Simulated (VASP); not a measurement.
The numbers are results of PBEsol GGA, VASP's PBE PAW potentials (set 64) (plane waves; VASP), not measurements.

The input files of a VASP run:

### KPOINTS
```
Regular mesh
0
Gamma
7 7 4
0 0 0
```

### POSCAR
```
ZnS
1.0
  1.7802506627  -3.0834845094   0.0000000000
  1.7802506627   3.0834845094   0.0000000000
  0.0000000000   0.0000000000   5.8997708478
Zn S
2 2
Direct
  0.6666670000   0.3333330000   0.5020365071
  0.3333330000   0.6666670000   0.0020365071
  0.6666670000   0.3333330000   0.8729634929
  0.3333330000   0.6666670000   0.3729634929
```

### INCAR
```
SYSTEM = ZnS
PREC = Accurate
ENCUT = 500
EDIFF = 1E-6
NELM = 100
ALGO = Normal
LREAL = .FALSE.
LASPH = .TRUE.
ISMEAR = 0
SIGMA = 0.05
GGA = PS
LMAXMIX = 4
LWAVE = .FALSE.
LCHARG = .FALSE.
IBRION = 2
ISIF = 3
NSW = 40
EDIFFG = -0.02
PSTRESS = 300
```

POTCAR, in this order: Zn S (PBE.64 set). Program: vasp_std.

Energy and stress use the plane-wave basis of the starting cell.

Problem. Estimate the energy per atom (σ→0), volume per atom.

Solution. 
```json
{
  "energy per atom (σ→0)": "-3.487 eV/atom",
  "volume_per_atom": "15.29 Å³/atom"
}
```

File OSZICAR:
```
...
       N       E                     dE             d eps       ncg     rms          rms(c)
DAV:   1    -0.139486606664E+02   -0.16851E-01   -0.12170E-01  1220   0.329E+00    0.264E-01
DAV:   2    -0.139483839483E+02    0.27672E-03   -0.73014E-03  1356   0.161E+00    0.100E-01
DAV:   3    -0.139483399424E+02    0.44006E-04   -0.37504E-04  1242   0.180E-01    0.622E-02
DAV:   4    -0.139483014929E+02    0.38450E-04   -0.57943E-05  1136   0.557E-02    0.199E-02
DAV:   5    -0.139482994581E+02    0.20347E-05   -0.10810E-05  1410   0.511E-02    0.945E-03
DAV:   6    -0.139482992461E+02    0.21204E-06   -0.27380E-06   854   0.196E-02
   9 F= -.24932754E+01 E0= -.24932754E+01  d E =-.435239E-04
```

The compound is ZnS in the wurtzite structure, the high-temperature form. This run relaxes it under an external pressure of 30 GPa, where real ZnS takes the denser rock-salt structure, so the volume is that of a metastable phase. F and E0 in the log's last line include the pressure–volume term; the energy per atom asked for doesn't. Symmetry was kept, so distortions that lower it aren't found.
